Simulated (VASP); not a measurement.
Method: PBE GGA, VASP's PBE PAW potentials (set 64) (plane waves; VASP).

VASP input:

INCAR:
```
! general
SYSTEM   =  In31P31
PREC     =  Normal
ENCUT    =  400
LREAL    =  Auto   ! projection in real space or not
LASPH    =  .TRUE.
ISYM     =  0
NELECT   =  246.0

! electronic loop
EDIFF    =  1E-5   ! SCF stop (eV)
NELM     =  100   ! most electronic steps
NELMIN   =  4
ALGO     =  Fast   ! Davidson, then RMM-DIIS
LMAXMIX  =  4

! smearing
ISMEAR   =  0   ! Gaussian
SIGMA    =  0.05   ! width (eV)

! functional
GGA      =  PE   ! PBE

! spin
ISPIN    =  2
MAGMOM   =  62*0.0323
NUPDOWN  =  2

! ions
IBRION   =  2
NSW      =  60   ! most ionic steps
ISIF     =  2   ! forces and stress, cell fixed
EDIFFG   =  -0.03   ! ionic stop

! output
LWAVE    =  .FALSE.
LCHARG   =  .FALSE.
LORBIT   =  10
```

### POSCAR
```
In31P31
1
   11.9995217336     0.0000000000     0.0000000000
    0.0000000000    11.9995217336    -0.0000000000
   -0.0000000000    -0.0000000000    11.9995217336
In P
31 31
Direct
  0.5000000000   0.0000000000   0.0000000000
  0.7500000000   0.2500000000   0.0000000000
  0.7500000000   0.0000000000   0.2500000000
  0.0000000000   0.0000000000   0.0000000000
  0.2500000000   0.2500000000   0.0000000000
  0.5000000000   0.5000000000   0.0000000000
  0.7500000000   0.7500000000   0.0000000000
  0.2500000000   0.0000000000   0.2500000000
  0.5000000000   0.2500000000   0.2500000000
  0.7500000000   0.5000000000   0.2500000000
  0.5000000000   0.0000000000   0.5000000000
  0.7500000000   0.2500000000   0.5000000000
  0.7500000000   0.0000000000   0.7500000000
  0.0000000000   0.5000000000   0.0000000000
  0.2500000000   0.7500000000   0.0000000000
  0.0000000000   0.2500000000   0.2500000000
  0.2500000000   0.5000000000   0.2500000000
  0.5000000000   0.7500000000   0.2500000000
  0.0000000000   0.0000000000   0.5000000000
  0.2500000000   0.2500000000   0.5000000000
  0.7500000000   0.7500000000   0.5000000000
  0.2500000000   0.0000000000   0.7500000000
  0.5000000000   0.2500000000   0.7500000000
  0.7500000000   0.5000000000   0.7500000000
  0.0000000000   0.7500000000   0.2500000000
  0.0000000000   0.5000000000   0.5000000000
  0.2500000000   0.7500000000   0.5000000000
  0.0000000000   0.2500000000   0.7500000000
  0.2500000000   0.5000000000   0.7500000000
  0.5000000000   0.7500000000   0.7500000000
  0.0000000000   0.7500000000   0.7500000000
  0.6250000000   0.1250000000   0.1250000000
  0.8750000000   0.3750000000   0.1250000000
  0.8750000000   0.1250000000   0.3750000000
  0.1250000000   0.1250000000   0.1250000000
  0.3750000000   0.3750000000   0.1250000000
  0.6250000000   0.6250000000   0.1250000000
  0.8750000000   0.8750000000   0.1250000000
  0.3750000000   0.1250000000   0.3750000000
  0.8750000000   0.6250000000   0.3750000000
  0.6250000000   0.1250000000   0.6250000000
  0.8750000000   0.3750000000   0.6250000000
  0.8750000000   0.1250000000   0.8750000000
  0.1250000000   0.6250000000   0.1250000000
  0.3750000000   0.8750000000   0.1250000000
  0.1250000000   0.3750000000   0.3750000000
  0.3742530000   0.6264100000   0.3710710000
  0.6250000000   0.8750000000   0.3750000000
  0.1250000000   0.1250000000   0.6250000000
  0.3738170000   0.3762290000   0.6227090000
  0.6237440000   0.6267420000   0.6280050000
  0.8750000000   0.8750000000   0.6250000000
  0.3750000000   0.1250000000   0.8750000000
  0.6250000000   0.3750000000   0.8750000000
  0.8750000000   0.6250000000   0.8750000000
  0.1250000000   0.8750000000   0.3750000000
  0.1250000000   0.6250000000   0.6250000000
  0.3750000000   0.8750000000   0.6250000000
  0.1250000000   0.3750000000   0.8750000000
  0.3750000000   0.6250000000   0.8750000000
  0.6250000000   0.8750000000   0.8750000000
  0.1250000000   0.8750000000   0.8750000000
```

KPOINTS:
```
Automatic mesh
0
Gamma
1 1 1
0 0 0
```

POTCAR, in this order: In P (PBE.64 set). Program: vasp_gam.

The cell is charged, with a uniform compensating background. The supercell is sampled at Γ alone, which is coarse: total energies, pressure and levels can be off, energies of defects by several tenths of an eV.

Problem. Predict the energy per atom (σ→0).

Solution. 
```
Quantity                       Result
---------------------  --------------
energy per atom (σ→0)  -4.157 eV/atom
```

OSZICAR:
```
...
       N       E                     dE             d eps       ncg     rms          rms(c)
DAV:   1    -0.257721997229E+03   -0.13221E-02   -0.12939E-01   660   0.612E-01    0.184E-01
RMM:   2    -0.257722714873E+03   -0.71764E-03   -0.83249E-03   624   0.190E-01    0.468E-02
RMM:   3    -0.257722864182E+03   -0.14931E-03   -0.16547E-03   657   0.891E-02    0.434E-02
RMM:   4    -0.257722875601E+03   -0.11420E-04   -0.29155E-04   677   0.386E-02    0.390E-02
RMM:   5    -0.257722858394E+03    0.17208E-04   -0.61944E-05   579   0.177E-02    0.201E-02
RMM:   6    -0.257722860969E+03   -0.25749E-05   -0.68704E-05   545   0.132E-02
  22 F= -.25772286E+03 E0= -.25770613E+03  d E =-.218279E-02  mag=     2.0000
```

The cell is a supercell with a defect, built from InP (zinc blende): vac_In-vac_P, charge +2. Its total moment was held at 2 μB (NUPDOWN), so this need not be the ground spin state.
